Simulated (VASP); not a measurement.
These are LDA (Ceperley-Alder, Perdew-Zunger), VASP's LDA PAW potentials (set 64) (plane waves; VASP) values and carry that method's errors.

VASP input:

File POSCAR:
```
PbSe
4.2733150
  0.0000000000   0.7071068470   0.7071068470
  0.7071068470   0.0000000000   0.7071068470
  0.7071068470   0.7071068470   0.0000000000
Pb Se
1 1
Cart
  0.0000000000   0.0000000000   0.0000000000
  0.7071068470   0.7071068470   0.7071068470
```

### INCAR
```
SYSTEM = PbSe
PREC = Accurate
ENCUT = 400
EDIFF = 1E-8
NELM = 100
ALGO = Normal
LREAL = .FALSE.
LASPH = .TRUE.
ISMEAR = 0
SIGMA = 0.01
LMAXMIX = 4
LWAVE = .FALSE.
LCHARG = .FALSE.
IBRION = 8
NSW = 1
LEPSILON = .TRUE.
```

File KPOINTS:
```
K-points
0
G
 13 13 13
```

POTCAR, in this order: Pb_d Se (LDA.64 set). Program: vasp_std.

Output of the run:

File OUTCAR:
```
 ion  position               nearest neighbor table
   1  0.000  0.000  0.000-   2 3.02   2 3.02   2 3.02   2 3.02   2 3.02   2 3.02
   2  0.500  0.500  0.500-   1 3.02   1 3.02   1 3.02   1 3.02   1 3.02   1 3.02
  LATTYP: Found a face centered cubic cell.
 ALAT       =     6.0433805914
 Subroutine PRICEL returns:
 Original cell was already a primitive cell.
 Subroutine GETGRP returns: Found 48 space group operations
The static configuration has the point symmetry O_h .
The dynamic configuration has the point symmetry O_h .
 Subroutine INISYM returns: Found 48 space group operations
 Subroutine IBZKPT returns following result:
 Found     84 irreducible k-points:

 Following reciprocal coordinates:
            Coordinates               Weight
  0.000000  0.000000  0.000000      1.000000
  0.076923  0.000000  0.000000      8.000000
  0.153846  0.000000  0.000000      8.000000
  0.230769  0.000000  0.000000      8.000000
  0.307692  0.000000  0.000000      8.000000
  0.384615  0.000000  0.000000      8.000000
  0.461538  0.000000  0.000000      8.000000
  0.076923  0.076923  0.000000      6.000000
  0.153846  0.076923  0.000000     24.000000
...
```

**OUTCAR**
```


 HEAD OF MICROSCOPIC STATIC DIELECTRIC TENSOR (INDEPENDENT PARTICLE, excluding Hartree and local field effects)
 ------------------------------------------------------
          26.328182    -0.000000     0.000000
           0.000000    26.328182    -0.000000
          -0.000000    -0.000000    26.328182
 ------------------------------------------------------

 MACROSCOPIC STATIC DIELECTRIC TENSOR (including local field effects in DFT)
 ------------------------------------------------------
          25.241933     0.000000    -0.000000
           0.000000    25.241933     0.000000
          -0.000000     0.000000    25.241933
 ------------------------------------------------------

 PIEZOELECTRIC TENSOR (including local field effects)  for field in x, y, z        (e  Angst)
          XX          YY          ZZ          XY          YZ          ZX
  --------------------------------------------------------------------------------
  x     0.00000     0.00000     0.00000     0.00000     0.00000     0.00000
  y     0.00000     0.00000     0.00000     0.00000     0.00000     0.00000
  z     0.00000     0.00000     0.00000     0.00000     0.00000     0.00000

 PIEZOELECTRIC TENSOR (including local field effects)  for field in x, y, z        (C/m^2)
          XX          YY          ZZ          XY          YZ          ZX
  --------------------------------------------------------------------------------
  x     0.00000     0.00000     0.00000     0.00000     0.00000     0.00000
  y     0.00000     0.00000     0.00000     0.00000     0.00000     0.00000
  z     0.00000     0.00000     0.00000     0.00000     0.00000     0.00000

 BORN EFFECTIVE CHARGES (including local field effects) (in |e|, cummulative output)
 ---------------------------------------------------------------------------------
 ion    1
    1     5.06003     0.00000     0.00000
    2     0.00000     5.06003     0.00000
    3     0.00000     0.00000     5.06003
 ion    2
    1    -5.06003     0.00000     0.00000
    2     0.00000    -5.06003     0.00000
    3     0.00000     0.00000    -5.06003

   1 f  =    1.717258 THz    10.789849 2PiTHz   57.281556 cm-1     7.102005 meV

   2 f  =    1.717258 THz    10.789849 2PiTHz   57.281556 cm-1     7.102005 meV

   3 f  =    1.717258 THz    10.789849 2PiTHz   57.281556 cm-1     7.102005 meV

   4 f/i=    0.008421 THz     0.052911 2PiTHz    0.280898 cm-1     0.034827 meV

   5 f/i=    0.008421 THz     0.052911 2PiTHz    0.280898 cm-1     0.034827 meV

   6 f/i=    0.008421 THz     0.052911 2PiTHz    0.280898 cm-1     0.034827 meV

 MACROSCOPIC STATIC DIELECTRIC TENSOR IONIC CONTRIBUTION
 ------------------------------------------------------
         121.112453    -0.000000     0.000000
          -0.000000   121.112453     0.000000
           0.000000     0.000000   121.112453
 ------------------------------------------------------

 ELASTIC MODULI CONTR FROM IONIC RELAXATION (kBar)
 Direction    XX          YY          ZZ          XY          YZ          ZX
 --------------------------------------------------------------------------------
 XX           0.0000      0.0000      0.0000      0.0000      0.0000      0.0000
 YY           0.0000      0.0000      0.0000      0.0000      0.0000      0.0000
 ZZ           0.0000      0.0000      0.0000      0.0000      0.0000      0.0000
 XY           0.0000      0.0000      0.0000      0.0000      0.0000      0.0000
 YZ           0.0000      0.0000      0.0000      0.0000      0.0000      0.0000
 ZX           0.0000      0.0000      0.0000      0.0000      0.0000      0.0000
 --------------------------------------------------------------------------------

 PIEZOELECTRIC TENSOR IONIC CONTR  for field in x, y, z        (C/m^2)
          XX          YY          ZZ          XY          YZ          ZX
  --------------------------------------------------------------------------------
  x     0.00000     0.00000     0.00000     0.00000     0.00000     0.00000
  y     0.00000     0.00000     0.00000     0.00000     0.00000     0.00000
  z     0.00000     0.00000     0.00000     0.00000     0.00000     0.00000
```
(Selected blocks of OUTCAR.)

File OUTCAR:
```
 val. band max:        5.2524664622   @ k =   0.4615   0.0000   0.0000

 cond. band min:       5.6755099038   @ k =   0.4615   0.0000   0.0000


 Fermi energy:         5.3057751975

 k-point     1 :       0.0000    0.0000    0.0000
  band No.  band energies     occupation
      1     -11.4513      2.00000
      2     -11.4513      2.00000
      3     -11.4472      2.00000
      4     -11.4472      2.00000
      5     -11.4472      2.00000
      6      -8.5466      2.00000
      7      -0.9185      2.00000
      8       3.3567      2.00000
      9       3.3567      2.00000
     10       3.3567      2.00000
     11      10.0865      0.00000
     12      10.0865      0.00000
     13      10.0865      0.00000
     14      11.7947      0.00000

 k-point     2 :       0.0769    0.0000    0.0000
  band No.  band energies     occupation
      1     -11.4526      2.00000
      2     -11.4526      2.00000
      3     -11.4470      2.00000
      4     -11.4453      2.00000
      5     -11.4453      2.00000
      6      -8.4979      2.00000
      7      -1.0979      2.00000
      8       3.3736      2.00000
      9       3.3736      2.00000
     10       3.4863      2.00000
     11       9.5667      0.00000
     12       9.7747      0.00000
     13       9.7747      0.00000
     14      11.6744      0.00000

 k-point     3 :       0.1538    0.0000    0.0000
  band No.  band energies     occupation
      1     -11.4571      2.00000
      2     -11.4571      2.00000
      3     -11.4464      2.00000
      4     -11.4393      2.00000
      5     -11.4393      2.00000
      6      -8.3554      2.00000
      7      -1.5614      2.00000
      8       3.4246      2.00000
      9       3.4246      2.00000
     10       3.8029      2.00000
     11       8.6070      0.00000
     12       9.1035      0.00000
     13       9.1035      0.00000
     14      11.5574      0.00000

 k-point     4 :       0.2308    0.0000    0.0000
  band No.  band energies     occupation
...
```

The 13 × 13 × 13 mesh misses the L point, where PbSe has its band edges, so the gap between the printed band edges is wider than this level's true gap. The dielectric response may not be converged in the k-mesh either. Unless said otherwise, spin-orbit coupling is left out, though it shifts the bands of the heavy elements here.

The structure comes from a computed database's PbSe entry (Fm-3m); how it stands against other phases isn't given here. It was relaxed first, which changed the volume by -7 %.
